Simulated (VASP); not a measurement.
Method: PBEsol GGA, VASP's PBE PAW potentials (set 64) (plane waves; VASP).

Input for VASP

### INCAR
```
SYSTEM = YbSi2
PREC = Accurate
ENCUT = 400
EDIFF = 1E-6
NELM = 100
ALGO = Normal
LREAL = .FALSE.
LASPH = .TRUE.
ISMEAR = 1
SIGMA = 0.1
GGA = PS
LMAXMIX = 6
LWAVE = .FALSE.
LCHARG = .FALSE.
IBRION = 2
ISIF = 3
NSW = 60
EDIFFG = -0.02
```

File POSCAR:
```
YbSi2
1.0
  4.0083810986   0.0000000000   0.0000000000
 -2.0041905493   3.4713601003   0.0000000000
  0.0000000000   0.0000000000   4.0720014017
Yb Si
1 2
Cart
  0.0000000000   0.0000000000   0.0000000000
 -0.0000020042   2.3142412240   2.0360007008
  2.0041925535   1.1571188763   2.0360007008
```

KPOINTS:
```
K-points
0
gamma
8 8 7
0 0 0
```

POTCAR, in this order: Yb_2 Si (PBE.64 set). Program: vasp_std.

The Yb_2 potential holds ytterbium divalent, with the 4f electrons frozen in the core, so changes of valence are ruled out, and 4f levels, which can set the real gap, and their magnetism are missing.

Q: Predict the energy per atom (σ→0) and band gap (on the k-mesh).

A: 
The energy per atom (σ→0) comes out as -4.867 eV/atom and the band gap (on the k-mesh) is none (metal, semimetal or under 0.01 eV).

OSZICAR:
```
...
   4 F= -.14600565E+02 E0= -.14600514E+02  d E =-.100126E-02
       N       E                     dE             d eps       ncg     rms          rms(c)
DAV:   1    -0.146017209994E+02   -0.11557E-02   -0.28746E-02  1084   0.122E+00    0.205E-01
DAV:   2    -0.146010985199E+02    0.62248E-03   -0.11177E-03  1096   0.233E-01    0.922E-02
DAV:   3    -0.146008402267E+02    0.25829E-03   -0.41056E-04  1112   0.133E-01    0.217E-02
DAV:   4    -0.146008318071E+02    0.84196E-05   -0.20324E-05  1080   0.389E-02    0.129E-02
DAV:   5    -0.146008313403E+02    0.46683E-06   -0.27026E-06  1096   0.132E-02
   5 F= -.14600831E+02 E0= -.14600818E+02  d E =-.126710E-02
```

The structure comes from a measured YbSi2 entry (P6/mmm) of the Crystallography Open Database, whose conditions weren't checked. This run relaxes it with Yb held divalent, to a = 4.033 Å and c = 4.019 Å, against a = 3.771 Å and c = 4.098 Å in the entry. The volume is thus well above the entry's and shouldn't be taken as that of the real compound, where Yb may be closer to trivalent. Symmetry was kept, so distortions that lower it aren't found. The start is the result of an earlier pass.
